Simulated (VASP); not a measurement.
Computed with PBE GGA, VASP's PBE PAW potentials (set 64) (plane waves; VASP).

VASP ran on this input.

File POSCAR:
```
Cr
2.8159650
  1.0000000000   0.0000000000   0.0000000000
  0.0000000000   1.0100015448   0.0000000000
  0.0000000000   0.0000000000   1.0255819941
Cr
2
Direct
  0.0000000000   0.0000000000   0.0000000000
  0.5085770000   0.5000000000   0.5000000000
```

**KPOINTS**
```
Regular mesh
0
Monkhorst
  12 12 11
```

INCAR:
```
ALGO = Normal
EDIFF = 1E-6
ENCUT = 400
GGA = PE
ISIF = 2
ISMEAR = 1
ISPIN = 2
LASPH = .TRUE.
LCHARG = .FALSE.
LMAXMIX = 4
LORBIT = 10
LREAL = .FALSE.
LWAVE = .FALSE.
MAGMOM = 1.5 -1.5
NELM = 100
PREC = Accurate
SIGMA = 0.1
SYSTEM = Cr
```

POTCAR, in this order: Cr_pv (PBE.64 set). Program: vasp_std.

Output of the run:

### OSZICAR
```
       N       E                     dE             d eps       ncg     rms          rms(c)
DAV:   1     0.198847961136E+03    0.19885E+03   -0.12594E+04 14056   0.154E+03
DAV:   2    -0.149536441461E+02   -0.21380E+03   -0.21224E+03 14464   0.454E+02
DAV:   3    -0.219820226083E+02   -0.70284E+01   -0.69867E+01 18448   0.938E+01
DAV:   4    -0.220732322105E+02   -0.91210E-01   -0.91187E-01 16456   0.109E+01
DAV:   5    -0.220753343016E+02   -0.21021E-02   -0.21021E-02 19536   0.127E+00    0.189E+01
DAV:   6    -0.190250425841E+02    0.30503E+01   -0.18184E+01 15432   0.515E+01    0.495E+00
DAV:   7    -0.190471859329E+02   -0.22143E-01   -0.30787E-01 15520   0.749E+00    0.306E+00
DAV:   8    -0.190467999319E+02    0.38600E-03   -0.20063E-02 19408   0.167E+00    0.109E+00
DAV:   9    -0.190409645049E+02    0.58354E-02   -0.23438E-02 17008   0.140E+00    0.314E-01
DAV:  10    -0.190418498726E+02   -0.88537E-03   -0.27673E-03 20536   0.591E-01    0.151E-01
DAV:  11    -0.190421382659E+02   -0.28839E-03   -0.26931E-03 18472   0.298E-01    0.109E-01
DAV:  12    -0.190423602879E+02   -0.22202E-03   -0.48733E-03 17584   0.446E-01    0.507E-02
DAV:  13    -0.190424102537E+02   -0.49966E-04   -0.36003E-04 17328   0.147E-01    0.326E-02
DAV:  14    -0.190424257452E+02   -0.15491E-04   -0.18372E-04 17392   0.741E-02    0.172E-02
DAV:  15    -0.190424311201E+02   -0.53749E-05   -0.22932E-04 17552   0.878E-02    0.329E-03
DAV:  16    -0.190424318984E+02   -0.77835E-06   -0.11167E-05 16888   0.248E-02    0.176E-03
DAV:  17    -0.190424320021E+02   -0.10364E-06   -0.50429E-07  7248   0.822E-03
   1 F= -.19042432E+02 E0= -.19042606E+02  d E =0.522918E-03  mag=    -0.0000
```

### OUTCAR
```
------------------------ aborting loop because EDIFF is reached ----------------------------------------
  FORCE on cell =-STRESS in cart. coord.  units (eV):
  Direction    XX          YY          ZZ          XY          YZ          ZX
  --------------------------------------------------------------------------------------
  Total        0.9413575      0.4028774     -0.4893901      0.0000000      0.0000000      0.0000000
  in kB       65.2065131     27.9067510    -33.8993638      0.0000000      0.0000000      0.0000000
  external PRESSURE =      19.7379668 kB  Pullay stress =       0.0000000 kB
  volume of cell :       23.13
      direct lattice vectors                 reciprocal lattice vectors
     2.815965000  0.000000000  0.000000000     0.355118050  0.000000000  0.000000000
     0.000000000  2.844129000  0.000000000     0.000000000  0.351601492  0.000000000
     0.000000000  0.000000000  2.888003000     0.000000000  0.000000000  0.346260028
 POSITION                                       TOTAL-FORCE (eV/Angst)
 -----------------------------------------------------------------------------------
      0.00000      0.00000      0.00000         0.144715      0.000000      0.000000
      1.43214      1.42206      1.44400        -0.144715      0.000000      0.000000
 -----------------------------------------------------------------------------------
    total drift:                                0.000022      0.000000      0.000014
  FREE ENERGIE OF THE ION-ELECTRON SYSTEM (eV)
  ---------------------------------------------------
  free  energy   TOTEN  =       -19.0424320021 eV

  energy  without entropy=      -19.0429549201  energy(sigma->0) =      -19.04260631

 total charge

# of ion       s       p       d       tot
------------------------------------------
    1        0.440   6.404   4.215  11.059
    2        0.440   6.404   4.215  11.059
--------------------------------------------------
tot          0.880  12.808   8.430  22.118

 magnetization (x)

# of ion       s       p       d       tot
------------------------------------------
    1        0.012   0.007   0.980   1.000
    2       -0.012  -0.007  -0.980  -1.000
--------------------------------------------------
tot          0.000   0.000   0.000   0.000
```
(Selected blocks of OUTCAR.)

The crystal is antiferromagnetic bcc Cr, distorted on purpose: the cell is strained to orthorhombic and the second atom is moved off the body centre along x, hence the forces and the uneven stress. Nothing was relaxed. The run is one of a series of settings (here a 12×12×11 Monkhorst-Pack mesh, where the base run has a Γ-centred one of the same size), some of them coarse on purpose.
